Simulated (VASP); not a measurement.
A run of VASP 6.6.1 is set up as follows.

Contents of POSCAR:

```
HfGe
1.0
    3.9335093900      0.0000000000      0.0000000000
   -1.9667546900      3.4065190500      0.0000000000
    0.0000000000      0.0000000000      3.5096193900
Hf Ge
1 1
Cartesian
    0.0000000000      0.0000000000      1.7548096950
   -0.0000000163      2.2710127114      1.7548096950
```

File INCAR.step1:

```
PREC = Accurate
ENCUT = 520
EDIFF = 1E-5
ISMEAR = 0
SIGMA = 0.05
LREAL = F
LASPH = T
NELM = 80
ALGO = Normal
ISIF = 2
LWAVE = T
LCHARG = F
NBANDS = 19
GGA = PE
```

File INCAR.step2:

```
PREC = Accurate
ENCUT = 520
EDIFF = 1E-6
ISMEAR = 0
SIGMA = 0.05
LREAL = F
LASPH = T
NELM = 80
ALGO = Normal
ISIF = 2
LWAVE = F
LCHARG = F
GGA = PE
LHFCALC = T
HFSCREEN = 0.3
PRECFOCK = Fast
NBANDS = 19
ISTART = 1
```

The input KPOINTS:

```
regular mesh
0
Gamma
  4 4 4
```

Potentials or basis: VASP PAW PBE potentials, release 64 (Hf_pv, Ge_d).

Run with:

```sh
$ cat potpaw_PBE.64/Hf_pv/POTCAR potpaw_PBE.64/Ge_d/POTCAR > POTCAR
$ cp INCAR.step1 INCAR
$ mpirun -np 1 vasp_std > vasp.out
$ cp INCAR.step2 INCAR
$ mpirun -np 1 vasp_std > vasp.out
```

Question: What does it give for the band gap on the k mesh?

Answer: None (metal or under the smearing width).

Question: Predict the pressure.

Answer: 37.0 GPa.

Stress tensor (GPa, compression positive):
```
 62.43   0.00   0.00
  0.00  62.43   0.00
  0.00   0.00 -13.82
```

Caveat: the k mesh is coarse (spacing up to 0.46 Å⁻¹), so the values aren't converged, least of all with exact exchange; the pressure on the cell as given is tens of GPa; the PAW data sets were made with another functional, which shifts forces and pressure a little. The run has no spin-orbit coupling, so splittings on Hf are missing.

The HSE03 single point behind this (2 atoms in its input) took 5.9 min of wall time on one MPI rank of Intel Xeon Platinum 8488C (Sapphire Rapids). The host was shared with other jobs, which can slow a run.
